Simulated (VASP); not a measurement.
The input files of a VASP run:

**POSCAR**
```
LiCl
1
    0.0000000000     2.6214000000     2.6214000000
    2.6214000000     0.0000000000     2.6214000000
    2.6214000000     2.6214000000     0.0000000000
Li Cl
1 2
Direct
  0.0000000000   0.0000000000   0.0000000000
  0.5000000000   0.5000000000   0.5000000000
  0.5200000000   0.5200000000   0.5200000000
```

INCAR:
```
SYSTEM = LiCl
PREC = Accurate
ENCUT = 520
EDIFF = 1E-6
NELM = 40
ALGO = Normal
LREAL = .FALSE.
LASPH = .TRUE.
ISMEAR = 0
SIGMA = 0.05
GGA = PE
LWAVE = .FALSE.
LCHARG = .FALSE.
ISIF = 2
```

File KPOINTS:
```
Automatic mesh
0
Gamma
7 7 7
0 0 0
```

POTCAR, in this order: Li_sv Cl (PBE.64 set). Program: vasp_std.

Question: Does this input run properly? What does VASP do?

Answer: There is a fault: one atom is typed twice, on or next to the same site. The run ends without an error.

standard output:
```
 POSCAR found type information on POSCAR LiCl
 POSCAR found :  2 types and       3 ions
 Reading from existing POTCAR
 Reading from existing POTCAR
 LDA part: xc-table for (Slater+PW92), standard interpolation

 -----------------------------------------------------------------------------
|                                                                             |
|           W    W    AA    RRRRR   N    N  II  N    N   GGGG   !!!           |
|           W    W   A  A   R    R  NN   N  II  NN   N  G    G  !!!           |
|           W    W  A    A  R    R  N N  N  II  N N  N  G       !!!           |
|           W WW W  AAAAAA  RRRRR   N  N N  II  N  N N  G  GGG   !            |
|           WW  WW  A    A  R   R   N   NN  II  N   NN  G    G                |
|           W    W  A    A  R    R  N    N  II  N    N   GGGG   !!!           |
|                                                                             |
|     The distance between some ions is very small. Please check the          |
|     nearest-neighbor list in the OUTCAR file.                               |
|     I HOPE YOU KNOW WHAT YOU ARE DOING!                                     |
|                                                                             |
 -----------------------------------------------------------------------------

 POSCAR, INCAR and KPOINTS ok, starting setup
 WAVECAR not read
 entering main loop
       N       E                     dE             d eps       ncg     rms          rms(c)
DAV:   1     0.322322174638E+04    0.32232E+04   -0.86232E+03  1064   0.133E+03
DAV:   2     0.300149763991E+04   -0.22172E+03   -0.20647E+03  1716   0.354E+02
DAV:   3     0.297768125013E+04   -0.23816E+02   -0.23119E+02  1072   0.134E+02
DAV:   4     0.297715890041E+04   -0.52235E+00   -0.51820E+00  1684   0.227E+01
DAV:   5     0.297714947792E+04   -0.94225E-02   -0.94203E-02  1292   0.287E+00    0.895E+02
DAV:   6     0.302145367303E+04    0.44304E+02   -0.12247E+02  1068   0.842E+01    0.483E+02
DAV:   7     0.302147572092E+04    0.22048E-01   -0.77080E+00  1668   0.197E+01    0.385E+02
DAV:   8     0.302016368495E+04   -0.13120E+01   -0.62317E+00  1096   0.192E+01    0.422E+02
DAV:   9     0.302157148124E+04    0.14078E+01   -0.40848E+00  1096   0.144E+01    0.126E+01
DAV:  10     0.302157258335E+04    0.11021E-02   -0.22232E-01  1636   0.327E+00    0.444E+00
DAV:  11     0.302157172603E+04   -0.85732E-03   -0.49374E-03  1344   0.648E-01    0.367E+00
DAV:  12     0.302157170356E+04   -0.22464E-04   -0.28677E-04  1360   0.150E-01    0.636E-01
DAV:  13     0.302157169874E+04   -0.48206E-05   -0.39038E-05  1580   0.539E-02    0.385E-01
DAV:  14     0.302157170015E+04    0.14060E-05   -0.42622E-06  1332   0.167E-02    0.111E-01
DAV:  15     0.302157169958E+04   -0.56857E-06   -0.79812E-07   892   0.726E-03
   1 F= 0.30215717E+04 E0= 0.30215754E+04  d E =-.749544E-02
```

**OUTCAR**
```
------------------------ aborting loop because EDIFF is reached ----------------------------------------
  FORCE on cell =-STRESS in cart. coord.  units (eV):
  Direction    XX          YY          ZZ          XY          YZ          ZX
  --------------------------------------------------------------------------------------
  Total     1277.6432439   1277.6432439   1277.6432439   1281.0370285   1281.0370285   1281.0370285
  in kB    56818.5706490  56818.5706490  56818.5706490  56969.4969638  56969.4969638  56969.4969638
  external PRESSURE =   56818.5706490 kB  Pullay stress =       0.0000000 kB
  volume of cell :       36.03
      direct lattice vectors                 reciprocal lattice vectors
     0.000000000  2.621400000  2.621400000    -0.190737774  0.190737774  0.190737774
     2.621400000  0.000000000  2.621400000     0.190737774 -0.190737774  0.190737774
     2.621400000  2.621400000  0.000000000     0.190737774  0.190737774 -0.190737774
  FREE ENERGIE OF THE ION-ELECTRON SYSTEM (eV)
  ---------------------------------------------------
  free  energy   TOTEN  =      3021.5716995816 eV

  energy  without entropy=     3021.5791950218  energy(sigma->0) =     3021.57544730
```
(Selected blocks of OUTCAR.)

To mend it, correct POSCAR.
File POSCAR:
```
LiCl
1
    0.0000000000     2.6214000000     2.6214000000
    2.6214000000     0.0000000000     2.6214000000
    2.6214000000     2.6214000000     0.0000000000
Li Cl
1 1
Direct
  0.0000000000   0.0000000000   0.0000000000
  0.5000000000   0.5000000000   0.5000000000
```
The mended run (PBE GGA, plane waves, VASP's PBE PAW potentials (set 64)) converges, and its OSZICAR ends with
```
   1 F= -.73767808E+01 E0= -.73767808E+01  d E =-.441376E-11
```

In the faulty run, the extra Cl makes the electron count odd (17), and without spin polarisation this forces a metal. The mended cell has an even count (10) and a gap.
